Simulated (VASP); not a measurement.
# Settings for CdSe: molecular dynamics at constant energy

CdSe, P6_3mc (no. 186), 8 atoms in the cell. PBEsol, molecular dynamics; PAW potentials Cd, Se (PBE set). VASP 6.6.1.

Wanted: spread of the conserved energy within 1 meV/atom; rise of the mean potential energy above the start within 2 meV/atom; mean pressure within 0.5 GPa.

Ensemble: NVE; Temperature set (K): 600.

POSCAR:
```
CdSe
1.0
    4.3000000000      0.0000000000      0.0000000000
    0.0000000000      7.4478184726      0.0000000000
    0.0000000000      0.0000000000      7.0200000000
Cd Se
4 4
Direct
    0.5000000000      0.1666666666      0.5000000000
    0.0000000000      0.6666666666      0.5000000000
    0.0000000000      0.3333333334      0.0000000000
    0.4999999999      0.8333333333      0.0000000000
    0.5000000000      0.1666666666      0.8850000000
    0.0000000000      0.6666666666      0.8850000000
    0.0000000000      0.3333333334      0.3850000000
    0.4999999999      0.8333333333      0.3850000000
```

The series start from Time step (fs): 3; Electronic threshold (eV): 1e-5; Cutoff (eV): 280; k mesh: 2 × 2 × 2; Precision and projection: Accurate, reciprocal space; Electronic algorithm: Normal; Extrapolation between steps: IWAVPR 12, NELMIN 4. Each series keeps the choices made before it, and each single choice may use up half of a tolerance.

## Time step (fs)

| Time step (fs) | Spread of the conserved energy (meV/atom) | Rise of the mean potential energy above the start (meV/atom) | Mean pressure (GPa) | Time (s) |
|---|---|---|---|---|
| 9 | 1.0 | 26.6 | -0.09 | 26 |
| 6 | 0.5 | 26.5 | -0.10 | 35 |
| 4.5 | 0.3 | 26.5 | -0.11 | 56 |
| 3 | 0.1 | 26.5 | -0.11 | 75 |
| 1.5 (reference) | 0.0 | 26.6 | -0.11 | 142 |

## Electronic threshold (eV)

| Electronic threshold (eV) | Spread of the conserved energy (meV/atom) | Rise of the mean potential energy above the start (meV/atom) | Mean pressure (GPa) | Time (s) |
|---|---|---|---|---|
| 0.001 | 0.5 | 26.5 | -0.10 | 36 |
| 0.0001 | 0.6 | 26.6 | -0.10 | 38 |
| 1e-5 | 0.5 | 26.5 | -0.10 | 35 |
| 1e-6 | 0.5 | 26.5 | -0.10 | 50 |
| 1e-7 (reference) | 0.5 | 26.5 | -0.10 | 54 |

## Cutoff (eV)

| Cutoff (eV) | Spread of the conserved energy (meV/atom) | Rise of the mean potential energy above the start (meV/atom) | Mean pressure (GPa) | Time (s) |
|---|---|---|---|---|
| 210 | 0.9 | 26.6 | -29.11 | 28 |
| 250 | 0.6 | 26.5 | -4.25 | 34 |
| 280 | 0.5 | 26.5 | -0.10 | 36 |
| 320 | 0.5 | 26.5 | 0.32 | 48 |
| 360 | 0.5 | 26.5 | -0.01 | 52 |
| 400 (reference) | 0.5 | 26.5 | 0.04 | 57 |

## k mesh

| k mesh | Spread of the conserved energy (meV/atom) | Rise of the mean potential energy above the start (meV/atom) | Mean pressure (GPa) | Time (s) |
|---|---|---|---|---|
| 1 × 1 × 1 | 1.8 | -50.7 | 9.71 | 21 |
| 2 × 2 × 2 | 0.5 | 26.5 | -0.01 | 52 |
| 3 × 3 × 3 | 0.4 | 27.1 | 0.66 | 109 |
| 4 × 4 × 4 (reference) | 0.5 | 27.2 | 0.43 | 185 |

## Precision and projection

| Precision and projection | Spread of the conserved energy (meV/atom) | Rise of the mean potential energy above the start (meV/atom) | Mean pressure (GPa) | Time (s) |
|---|---|---|---|---|
| Accurate, reciprocal space | 0.4 | 27.1 | 0.66 | 109 |
| Accurate, Auto | 0.4 | 27.1 | 0.66 | 145 |
| Normal, Auto | 0.4 | 27.1 | 0.65 | 67 |
| Single, Auto | 0.4 | 27.1 | 0.67 | 129 |
| Low, On | 87.2 | 36.2 | -1.17 | 62 |

## Electronic algorithm

| Electronic algorithm | Spread of the conserved energy (meV/atom) | Rise of the mean potential energy above the start (meV/atom) | Mean pressure (GPa) | Time (s) |
|---|---|---|---|---|
| Normal | 0.4 | 27.1 | 0.65 | 67 |
| Fast | 0.9 | 27.0 | 0.65 | 71 |
| VeryFast | 0.6 | 27.3 | 0.64 | 66 |
| All | 1.5 | 27.7 | 0.66 | 96 |

## Extrapolation between steps

| Extrapolation between steps | Spread of the conserved energy (meV/atom) | Rise of the mean potential energy above the start (meV/atom) | Mean pressure (GPa) | Time (s) |
|---|---|---|---|---|
| IWAVPR 12, NELMIN 4 | 0.4 | 27.1 | 0.65 | 67 |
| NELMIN 2 | 0.5 | 27.1 | 0.66 | 55 |
| MAXMIX 40 | 0.4 | 27.1 | 0.65 | 68 |
| IWAVPR 11 | 0.6 | 27.1 | 0.64 | 70 |
| IWAVPR 0 | 4.9 | 25.9 | 0.63 | 92 |
| IWAVPR 13 | 0.3 | 27.1 | 0.66 | 72 |

## Question

The rows run from the loosest to the tightest. For each series: choose the loosest value from which every tighter one stays within half of the tolerance; for a choice without an order, such as the algorithm, keep the first row unless others stay within half of the tolerance and are at least 30 % faster, and then take the fastest.

## Answer

- Time step (fs): 6
- Electronic threshold (eV): 0.001
- Cutoff (eV): 360
- k mesh: 3 × 3 × 3
- Precision and projection: Normal, Auto
- Electronic algorithm: Normal
- Extrapolation between steps: IWAVPR 12, NELMIN 4

## All choices together

| Input | Spread of the conserved energy (meV/atom) | Rise of the mean potential energy above the start (meV/atom) | Mean pressure (GPa) | Time (s) |
|---|---|---|---|---|
| defaults with a 3 fs step (naive) | 0.5 | -49.5 | 9.20 | 16 |
| chosen settings | 0.4 | 27.1 | 0.65 | 67 |
| reference settings throughout | 0.0 | 27.3 | 0.47 | 782 |

The tolerance is met.

## The input

INCAR:
```
SYSTEM = CdSe
ALGO     = Normal         ! electronic algorithm
ANDERSEN_PROB= 0.0          
EDIFF    = 0.001          ! SCF threshold, eV
ENCUT    = 360            ! plane-wave cutoff, eV
GGA      = PS             ! functional
IBRION   = 0              ! ionic algorithm
ISIF     = 2              ! what is computed and relaxed
ISMEAR   = 0              ! smearing method
ISYM     = 0            
KPAR     = 4            
LASPH    = .True.         ! aspherical terms in the spheres
LCHARG   = .False.        ! write CHGCAR
LREAL    = Auto         
LWAVE    = .False.        ! write WAVECAR
MDALGO   = 1            
NELM     = 60             ! most SCF steps
NELMIN   = 4            
NSW      = 20             ! ionic steps
POTIM    = 6.0            ! step
PREC     = Normal         ! precision mode
RANDOM_SEED= 426455 0 0   
SIGMA    = 0.05           ! smearing width, eV
TEBEG    = 600           
```

KPOINTS:
```
Automatic mesh
0
Gamma
  3 3 3
  0 0 0
```

Commands:
```
cat potpaw_PBE.64/Cd/POTCAR potpaw_PBE.64/Se/POTCAR > POTCAR
mpirun -np 4 vasp_std > vasp.out
```

Limits: 120 fs of 8 atoms are too short for converged averages; the cell is only 4.3 Å across, so each atom moves in step with near copies of itself.

The chosen input took VASP 6.6.1 67 s on 4 cores (AMD EPYC 9R45 (Zen 5)), a shared host.

## An input that fails: too few electronic steps

It runs to its end, but gives no usable result.

Changed tags against the starting input:
```
- NELMIN = 4
- NELM = 60
+ NELM = 3
```
